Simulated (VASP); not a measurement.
Given:

```
OSi64
1.0
   10.93707     0.00000     0.00000
    0.00000    10.93707     0.00000
    0.00000     0.00000    10.93707
Si O
64 1
Direct
  0.50000   0.00000   0.00000
  0.62500   0.12500   0.12500
  0.75000   0.25000   0.00000
  0.87500   0.37500   0.12500
  0.75000   0.00000   0.25000
  0.87500   0.12500   0.37500
  0.00000   0.00000   0.00000
  0.12500   0.12500   0.12500
  0.25000   0.25000   0.00000
  0.37751   0.37545   0.12185
  0.50000   0.50000   0.00000
  0.62500   0.62500   0.12500
  0.75000   0.75000   0.00000
  0.87500   0.87500   0.12500
  0.25000   0.00000   0.25000
  0.37813   0.12597   0.37459
  0.50186   0.25453   0.25126
  0.62057   0.37168   0.37634
  0.75000   0.50000   0.25000
  0.87500   0.62500   0.37500
  0.50000   0.00000   0.50000
  0.62500   0.12500   0.62500
  0.75000   0.25000   0.50000
  0.87500   0.37500   0.62500
  0.75000   0.00000   0.75000
  0.87500   0.12500   0.87500
  0.00000   0.50000   0.00000
  0.12500   0.62500   0.12500
  0.25000   0.75000   0.00000
  0.37500   0.87500   0.12500
  0.00000   0.25000   0.25000
  0.12562   0.37510   0.37506
  0.24963   0.50040   0.25071
  0.37072   0.62222   0.37282
  0.50000   0.75000   0.25000
  0.62500   0.87500   0.37500
  0.00000   0.00000   0.50000
  0.12500   0.12500   0.62500
  0.24560   0.24642   0.49766
  0.37826   0.37049   0.62154
  0.49807   0.50037   0.49645
  0.62500   0.62500   0.62500
  0.75000   0.75000   0.50000
  0.87500   0.87500   0.62500
  0.25000   0.00000   0.75000
  0.37500   0.12500   0.87500
  0.50000   0.25000   0.75000
  0.62500   0.37500   0.87500
  0.75000   0.50000   0.75000
  0.87500   0.62500   0.87500
  0.00000   0.75000   0.25000
  0.12500   0.87500   0.37500
  0.00000   0.50000   0.50000
  0.12500   0.62500   0.62500
  0.25000   0.75000   0.50000
  0.37500   0.87500   0.62500
  0.00000   0.25000   0.75000
  0.12500   0.37500   0.87500
  0.25000   0.50000   0.75000
  0.37500   0.62500   0.87500
  0.50000   0.75000   0.75000
  0.62500   0.87500   0.87500
  0.00000   0.75000   0.75000
  0.12500   0.87500   0.87500
  0.37300   0.37334   0.37745
```
Cell charge -2.

These are PBE GGA, VASP's PBE PAW potentials (set 64) (plane waves; VASP) values and carry that method's errors. Run with PREC = Normal, LREAL = Auto, ISYM = 0, NELECT = 264.0, EDIFF = 1E-5, 400 eV cut-off, 1×1×1 Γ-centred mesh, Gaussian smearing of 0.050 eV, potentials Si O.

At this cut-off the stress carries a Pulay error, which pulls relaxed volumes low. The cell is charged, with a uniform compensating background. The supercell is sampled at Γ alone, which is coarse: total energies, pressure and levels can be off, energies of defects by several tenths of an eV.

Task: The ions are relaxed. Predict the relaxed structure.

Result: 
```
OSi64
1.0
   10.93707     0.00000     0.00000
    0.00000    10.93707     0.00000
    0.00000     0.00000    10.93707
Si O
64 1
Cartesian
  5.46375  10.90789  10.92828
  6.83419   1.36807   1.32094
  8.23124   2.73616  10.92625
  9.57393   4.09770   1.37033
  8.18671   0.01132   2.71523
  9.56453   1.34767   4.10280
 10.93466  10.93707  10.92600
  1.36448   1.36155   1.37373
  2.73795   2.73624   0.01836
  4.09838   4.09880   1.40482
  5.45966   5.45895   0.02042
  6.83488   6.83163   1.37609
  8.19590   8.19760  10.92860
  9.56401   9.56769   1.36503
  2.72362  10.91392   2.73559
  4.11124   1.31473   4.07438
  5.48750   2.71488   2.74221
  6.88969   4.08690   4.07746
  8.22533   5.47127   2.73505
  9.57547   6.84909   4.10533
  5.46389  10.91997   5.46699
  6.81634   1.37979   6.83281
  8.21795   2.73114   5.46869
  9.56910   4.09931   6.85511
  8.19489   0.00176   8.19199
  9.59045   1.37500   9.53868
 10.90639   5.46369  10.92514
  1.36075   6.84368   1.31570
  2.73591   8.23532  10.92292
  4.09969   9.56637   1.37148
 10.92441   2.72666   2.73951
  1.32872   4.11849   4.07856
  2.70688   5.49928   2.72738
  4.08562   6.87579   4.08462
  5.47138   8.21384   2.73930
  6.85010   9.57275   4.10489
  0.01687   0.01502   5.47126
  1.46916   1.47367   6.67528
  2.97691   2.97108   5.33712
  4.09819   4.11325   7.09794
  5.24592   5.23620   5.34094
  6.73581   6.73931   6.68479
  8.18812   8.18702   5.47288
  9.56884   9.57126   6.82334
  2.71009   0.05555   8.14762
  4.08564   1.33640   9.59108
  5.49135   2.70728   8.29596
  6.86076   4.11128   9.59366
  8.14660   5.48792   8.15508
  9.54132   6.82419   9.54109
  0.00637   8.18991   2.71551
  1.34660   9.56019   4.10244
 10.92397   5.46504   5.46880
  1.37552   6.82150   6.83775
  2.73065   8.21271   5.46895
  4.09853   9.56703   6.85470
  0.05184   2.70975   8.15187
  1.33401   4.08431   9.59409
  2.69855   5.49916   8.30589
  4.11099   6.86263   9.59697
  5.48513   8.14743   8.15727
  6.82214   9.54403   9.54236
 10.93571   8.20020   8.19508
  1.37502   9.59752   9.53620
  4.14886   4.06630   4.49388
```
Cell charge -2.

Task: How much energy does the relaxation gain?

Result: The energy (σ→0) changes by -14.0 meV/atom, in 34 ionic steps. The first 25 are listed; the last step reaches -333.8152 eV with a max force of 0.030 eV/Å.

```
step  E(σ→0) (eV)  max force (eV/Å)  pressure (GPa)  volume (Å³)
----  -----------  ----------------  --------------  -----------
1       -332.9073             1.450            3.20      1308.29
2       -333.1752             0.626            3.21      1308.29
3       -333.1861             0.617            3.23      1308.29
4       -333.2963             0.431            3.25      1308.29
5       -333.3927             0.532            3.32      1308.29
6       -333.4770             0.360            3.33      1308.29
7       -333.5344             0.356            3.34      1308.29
8       -333.5625             0.118            3.32      1308.29
9       -333.5659             0.122            3.31      1308.29
10      -333.5725             0.090            3.30      1308.29
11      -333.5737             0.119            3.30      1308.29
12      -333.5777             0.124            3.30      1308.29
13      -333.5826             0.232            3.29      1308.29
14      -333.5841             0.230            3.29      1308.29
15      -333.5888             0.229            3.30      1308.29
16      -333.5982             0.243            3.31      1308.29
17      -333.6136             0.257            3.33      1308.29
18      -333.5874             0.639            3.43      1308.29
19      -333.6166             0.266            3.34      1308.29
20      -333.6288             0.248            3.35      1308.29
21      -333.6494             0.493            3.40      1308.29
22      -333.6748             0.478            3.40      1308.29
23      -333.7282             0.439            3.41      1308.29
24      -333.6738             0.981            3.44      1308.29
25      -333.7383             0.429            3.41      1308.29
```

The cell is a supercell with a defect, built from Si (diamond): O_i, charge -2. The oxygen starts near the tetrahedral interstitial site and relaxes to a local minimum, bonded to two Si atoms that are not nearest neighbours of each other in the host. The bond-centred site, the known ground state of neutral interstitial oxygen, was not tried in this run. The run is not spin-polarised, so no state with unpaired spins was tried.
